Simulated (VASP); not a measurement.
# B2W in VASP: single point with PBE

Aim: the single point of B2W with PBE.

All numbers are computed with VASP 6.6.1; they aren't measurements. Logs are shortened: lines on timing, memory, paths and dates and some standing lists are left out, and cuts for length are marked.

**1. The cell of the first run**

The typed cell holds 3 atoms: a = 3.098 Å, b = 3.098 Å, c = 3.162 Å, α = 90.00°, β = 90.00°, γ = 120.00°.

**2. Single point, PBE**

Contents of POSCAR:

```
B2W
1.0
    3.0976800000      0.0000000000      0.0000000000
   -1.5488400000      2.6826720000      0.0000000000
    0.0000000000      0.0000000000      3.1616650000
W B
1 2
Direct
    0.0000000000      0.0000000000      0.0000000000
    0.3333000000      0.6667000000      0.5000000000
    0.6666000000      0.3333000000      0.5000000000
```

Contents of INCAR.step1:

```
SYSTEM = B2W
  PREC = Accurate
  ENCUT = 420
  EDIFF = 1E-6
  ISMEAR = -1
  SIGMA = 0.0299
  LREAL = .FALSE.
  LASPH = .TRUE.
  NELM = 120
  ALGO = Normal
  ISIF = 2
  LWAVE = .FALSE.
  LCHARG = .TRUE.
  LMAXMIX = 4
  GGA = PE
  NBANDS = 17
  GGA_COMPAT = .FALSE.
  NEDOS = 2001
  LORBIT = 11
```

Contents of KPOINTS.step1:

```
regular mesh
0
G
  12 12 11
  0 0 0
```

Contents of INCAR.step2:

```
SYSTEM = B2W
  PREC = Accurate
  ENCUT = 420
  EDIFF = 1E-6
  ISMEAR = -5
  SIGMA = 0.0299
  LREAL = .FALSE.
  LASPH = .TRUE.
  NELM = 120
  ALGO = Normal
  ISIF = 2
  LWAVE = .FALSE.
  LCHARG = .FALSE.
  LMAXMIX = 4
  GGA = PE
  LORBIT = 11
  NEDOS = 2001
  ICHARG = 11
  GGA_COMPAT = .FALSE.
```

Contents of KPOINTS.step2:

```
regular mesh
0
G
  18 18 17
  0 0 0
```

Potentials or basis: VASP PAW PBE potentials, release 64 (W_sv, B).

Launch:

```bash
cat potpaw_PBE.64/W_sv/POTCAR potpaw_PBE.64/B/POTCAR > POTCAR
cp INCAR.step1 INCAR
cp KPOINTS.step1 KPOINTS
mpirun -np 1 vasp_std > vasp.out
cp INCAR.step2 INCAR
cp KPOINTS.step2 KPOINTS
mpirun -np 1 vasp_std > vasp.out
```

OUTCAR:

```text
SYSTEM = B2W
   PREC = Accurate
   ENCUT = 420
   EDIFF = 1E-6
   ISMEAR = -5
   LREAL = .FALSE.
   LASPH = .TRUE.
   NELM = 120
   ISIF = 2
   GGA = PE
   LORBIT = 11
   ICHARG = 11

 ion  position               nearest neighbor table
   1  0.000  0.000  0.000-   3 2.39   3 2.39   2 2.39   2 2.39   3 2.39   3 2.39   2 2.39   2 2.39
                             3 2.39   3 2.39   2 2.39   2 2.39
   2  0.333  0.667  0.500-   3 1.79   3 1.79   3 1.79   1 2.39   1 2.39   1 2.39   1 2.39   1 2.39
                             1 2.39
   3  0.667  0.333  0.500-   2 1.79   2 1.79   2 1.79   1 2.39   1 2.39   1 2.39   1 2.39   1 2.39
                             1 2.39

  LATTYP: Found a hexagonal cell.
 ALAT       =     3.0976800000
 C/A-ratio  =     1.0206557811

  Lattice vectors:

 A1 = (   3.0976800000,   0.0000000000,   0.0000000000)
 A2 = (  -1.5488400000,   2.6826720000,   0.0000000000)
 A3 = (   0.0000000000,   0.0000000000,   3.1616650000)

Analysis of symmetry for initial positions (statically):
=====================================================================
 Subroutine PRICEL returns:
 Original cell was already a primitive cell.

 Routine SETGRP: Setting up the symmetry group for a
 hexagonal supercell.

 Subroutine GETGRP returns: Found  4 space group operations
 (whereof  4 operations were pure point group operations)
 out of a pool of 24 trial point group operations.

The static configuration has the point symmetry C_2v.

Analysis of symmetry for dynamics (positions and initial velocities):
=====================================================================
 Subroutine PRICEL returns:
 Original cell was already a primitive cell.

 Routine SETGRP: Setting up the symmetry group for a
 hexagonal supercell.

 Subroutine GETGRP returns: Found  4 space group operations
 (whereof  4 operations were pure point group operations)
 out of a pool of 24 trial point group operations.

The dynamic configuration has the point symmetry C_2v.

 Subroutine INISYM returns: Found  4 space group operations
 (whereof  4 operations are pure point group operations),
 and found     1 'primitive' translations

----------------------------------------------------------------------------------------

                                     Primitive cell

  volume of cell :      26.2736

  direct lattice vectors                    reciprocal lattice vectors
     3.097680000  0.000000000  0.000000000     0.322822241  0.186381339  0.000000000
    -1.548840000  2.682672000  0.000000000     0.000000000  0.372762678  0.000000000
     0.000000000  0.000000000  3.161665000     0.000000000  0.000000000  0.316289044

  length of vectors
     3.097680000  3.097682102  3.161665000     0.372762931  0.372762678  0.316289044

  position of ions in fractional coordinates (direct lattice)
     0.000000000  0.000000000  0.000000000
     0.333300000  0.666700000  0.500000000
     0.666600000  0.333300000  0.500000000

  ion indices of the primitive-cell ions
   primitive index   ion index
                 1           1
                 2           2
                 3           3

----------------------------------------------------------------------------------------

 KPOINTS: regular mesh

Automatic generation of k-mesh.
 Grid dimensions read from file:
 generate k-points for:   18   18   17

 Generating k-lattice:

  Cartesian coordinates                     Fractional coordinates (reciprocal lattice)
     0.017934569  0.010354519  0.000000000     0.055555556  0.000000000  0.000000000
     0.000000000  0.020709038  0.000000000     0.000000000  0.055555556  0.000000000
     0.000000000  0.000000000  0.018605238     0.000000000  0.000000000  0.058823529

  Length of vectors
     0.020709052  0.020709038  0.018605238

  Shift w.r.t. Gamma in fractional coordinates (k-lattice)
     0.000000000  0.000000000  0.000000000

 TETIRR: Found  13599 inequivalent tetrahedra from    33048

 Subroutine IBZKPT returns following result:
 ===========================================

 Found    819 irreducible k-points:

 Following reciprocal coordinates:
            Coordinates               Weight
  0.000000  0.000000  0.000000      1.000000
  0.055556  0.000000  0.000000      4.000000
  0.000000  0.055556  0.000000      2.000000
  0.111111  0.000000  0.000000      4.000000
  0.000000  0.111111  0.000000      2.000000
  0.166667  0.000000  0.000000      4.000000
[... 16 lines left out ...]
 -0.055556  0.166667  0.000000      4.000000
 -0.166667  0.111111  0.000000      4.000000
 [... further k-points ...]
   k-points           NKPTS =    819   k-points in BZ     NKDIM =    819   number of bands    NBANDS=     14
   number of dos      NEDOS =   2001   number of ions     NIONS =      3
   total plane-waves  NPLWV =  13824
   dimension x,y,z NGX =    24 NGY =   24 NGZ =   24
   dimension x,y,z NGXF=    48 NGYF=   48 NGZF=   48
   ions per type =               1   2
   NGX,Y,Z   is equivalent  to a cutoff of  12.88, 12.88, 12.62 a.u.
   NGXF,Y,Z  is equivalent  to a cutoff of  25.76, 25.76, 25.24 a.u.
 SYSTEM =  B2W
   PREC   = accura    normal or accurate (medium, high low for compatibility)
   ISTART =      0    job   : 0-new  1-cont  2-samecut
   ICHARG =     11    charge: 1-file 2-atom 10-const
   ISPIN  =      1    spin polarized calculation?
   LNONCOLLINEAR =      F non collinear calculations
   LSORBIT =      F    spin-orbit coupling
   LASPH  =      T    aspherical Exc in radial PAW
   ENCUT  =  420.0 eV  30.87 Ry    5.56 a.u.   5.18  5.18  5.28*2*pi/ulx,y,z
   NELM   =    120;   NELMIN=  2; NELMDL=  0     # of ELM steps
   EDIFF  = 0.1E-05   stopping-criterion for ELM
   LREAL  =      F    real-space projection
   EDIFFG = 0.1E-04   stopping-criterion for IOM
   NSW    =      0    number of steps for IOM
   IBRION =     -1    ionic relax: 0-MD 1-quasi-New 2-CG
   NFREE  =      0    steps in history (QN), initial steepest desc. (CG)
   ISIF   =      2    stress and relaxation
   ISYM   =      2    0-nonsym 1-usesym 2-fastsym
   POTIM  = 0.5000    time-step for ionic-motion
   TEBEG  =    0.0;   TEEND  =   0.0 temperature during run
   PSTRESS=    0.0 pullay stress
   NELECT =      20.0000    total number of electrons
   NUPDOWN=      -1.0000    fix difference up-down
   EMIN   =  10.00;   EMAX   =-10.00  energy-range for DOS
   EFERMI =   0.00;   METHOD = LEGACY
   ISMEAR =    -5;   SIGMA  =   0.03  broadening in eV -4-tet -1-fermi 0-gaus
   EFERMI_NEDOS =   21; number of points for ismear=-14 and -15
   IALGO  =     38    algorithm
   IMIX   =      4    mixing-type and parameters
     AMIX     =   0.40;   BMIX     =  1.00
     AMIX_MAG =   1.60;   BMIX_MAG =  1.00
  volume/ion in A,a.u.               =       8.76        59.10
  Fermi-wavevector in a.u.,A,eV,Ry     =   1.494783  2.824730 30.400537  2.234376
  Thomas-Fermi vector in A             =   2.607012
   LORBIT       =     11    0 simple, 1 ext, 2 COOP (PROOUT), +10 PAW based schemes
   GGA     = PE    functional components
   LHFCALC =     F    Hartree Fock is set to
   AEXX    =    0.0000 exact exchange contribution
   IVDW    =     0    specifies the selected vdW correction
   LEPSILON=     F    determine dielectric tensor
   LRPA    =     F    only Hartree local field effects (RPA)
 non-spin polarized calculation
 Fermi weights with tetrahedron method with Bloechl corrections
  energy-cutoff  :      420.00
  volume of cell :       26.27
 maximum number of plane-waves:       533
 NGX is ok and might be reduce to    24

 number of electron      20.0000000 magnetization

 Free energy of the ion-electron system (eV)
  ---------------------------------------------------
  ext. energy  EPLUGINS =         0.00000000
  ---------------------------------------------------
  free energy    TOTEN  =       -26.52132530 eV

  energy without entropy =      -26.52132530  energy(sigma->0) =      -26.52132530

 E-fermi :  12.3829     XC(G=0): -13.5887

 val. band max:       12.4505705917   @ k =   0.0000   0.5000   0.1176
 cond. band min:      12.2285651029   @ k =   0.3333   0.3333   0.1176
 fundamental gap:     -0.2220054888
 Fermi energy:        12.3828559850

 k-point     1 :       0.0000    0.0000    0.0000
  band No.  band energies     occupation
      1     -62.8350      2.00000
      2     -27.1321      2.00000
      3     -26.9041      2.00000
      4     -26.9040      2.00000
      5      -3.6433      2.00000
      6       6.6911      2.00000
      7       6.6923      2.00000
      8       6.7654      2.00000
      9       8.6918      2.00000
     10      12.6477     -0.27446
     11      12.6480     -0.00651
     12      15.3231      0.00000
     13      15.3245      0.00000
     14      15.7524      0.00000

 k-point     2 :       0.0556    0.0000    0.0000
  band No.  band energies     occupation
      1     -62.8342      2.00000
      2     -27.1301      2.00000
      3     -26.9181      2.00000
      4     -26.9073      2.00000
      5      -3.5755      2.00000
      6       6.5349      2.00000
      7       6.7199      2.00000
      8       6.8100      2.00000
      9       8.5555      2.00000
     10      12.6168     -0.13878
     11      12.8448     -0.00435
     12      14.5868      0.00000
     13      14.7002      0.00000
     14      16.1177      0.00000
[... 343 lines left out ...]
      1     -62.8300      2.00000
      2     -27.1185      2.00000
      3     -26.9945      2.00000
      4     -26.9270      2.00000
      5      -3.1785      2.00000
      6       5.7553      2.00000
      7       6.7667      2.00000
      8       7.1009      2.00000
      9       7.9628      2.00000
     10      12.3948      1.63666
     11      13.2888      0.00000
     12      13.6196      0.00000
     13      13.7928      0.00000
     14      17.3420      0.00000

 k-point    24 :      -0.1667    0.1111    0.0000
  band No.  band energies     occupation
      1     -62.8300      2.00000
      2     -27.1185      2.00000
      3     -26.9946      2.00000
      4     -26.9269      2.00000
      5      -3.1785      2.00000
      6       5.7561      2.00000
      7       6.7660      2.00000
      8       7.1005      2.00000
      9       7.9625      2.00000
     10      12.3951      1.64571
     11      13.2890      0.00000
     12      13.6195      0.00000
     13      13.7931      0.00000
     14      17.3412      0.00000

 [... further k-points ...]

------------------------ aborting loop because EDIFF is reached ----------------------------------------

  FORCE on cell =-STRESS in cart. coord.  units (eV):
  Direction    XX          YY          ZZ          XY          YZ          ZX
  --------------------------------------------------------------------------------------
  -------------------------------------------------------------------------------------
  Total       -0.1414172     -0.1500206      1.8430324      0.0000000      0.0000000      0.0000000
  in kB       -8.6236843     -9.1483238    112.3889411      0.0000000      0.0000000      0.0000000
  external PRESSURE =      31.5389777 kB  Pullay stress =       0.0000000 kB

 VOLUME and BASIS-vectors are now :
 -----------------------------------------------------------------------------
  energy-cutoff  :      420.00
  volume of cell :       26.27
      direct lattice vectors                 reciprocal lattice vectors
     3.097680000  0.000000000  0.000000000     0.322822241  0.186381339  0.000000000
    -1.548840000  2.682672000  0.000000000     0.000000000  0.372762678  0.000000000
     0.000000000  0.000000000  3.161665000     0.000000000  0.000000000  0.316289044

 POSITION                                       TOTAL-FORCE (eV/Angst)
 -----------------------------------------------------------------------------------
      0.00000      0.00000      0.00000         0.000021      0.000000      0.000000
     -0.00015      1.78854      1.58083        -0.000010     -0.000881      0.000000
      1.54869      0.89413      1.58083        -0.000010      0.000881      0.000000
 -----------------------------------------------------------------------------------
    total drift:                               -0.000049     -0.000000      0.000000

  FREE ENERGIE OF THE ION-ELECTRON SYSTEM (eV)
  ---------------------------------------------------
  free  energy   TOTEN  =       -26.5213252957 eV

  energy  without entropy=      -26.5213252957  energy(sigma->0) =      -26.52132530

 total charge

# of ion       s       p       d       tot
------------------------------------------
    1        2.273   6.316   3.570  12.159
    2        0.655   1.322   0.000   1.977
    3        0.655   1.322   0.000   1.977
--------------------------------------------------
tot          3.583   8.961   3.570  16.113
```

It took 2.1 min on 1 thread of Intel Xeon Platinum 8259CL at 2.50GHz (Skylake/Cascade Lake), shared host; peak memory 0.36 GiB.

What came out:

* Valence electrons inside the program's atomic spheres: W 12.16; B 1.98

Levels at points of the mesh, in eV from the Fermi level:
| k point | band 8 | band 9 | band 10 | band 11 | band 12 | band 13 |
| --- | --- | --- | --- | --- | --- | --- |
| (0.00, 0.00, 0.00) | -5.62 | -3.69 | 0.26 | 0.27 | 2.94 | 2.94 |
| (0.50, 0.00, 0.00) | -5.80 | -5.19 | -0.64 | 1.31 | 1.41 | 2.09 |
| (0.00, 0.50, 0.00) | -5.80 | -5.19 | -0.65 | 1.31 | 1.40 | 2.09 |

Caveat: spin-orbit coupling is left out, which moves the levels of the heavy elements; tetrahedron occupations give inexact forces and stress in metals.
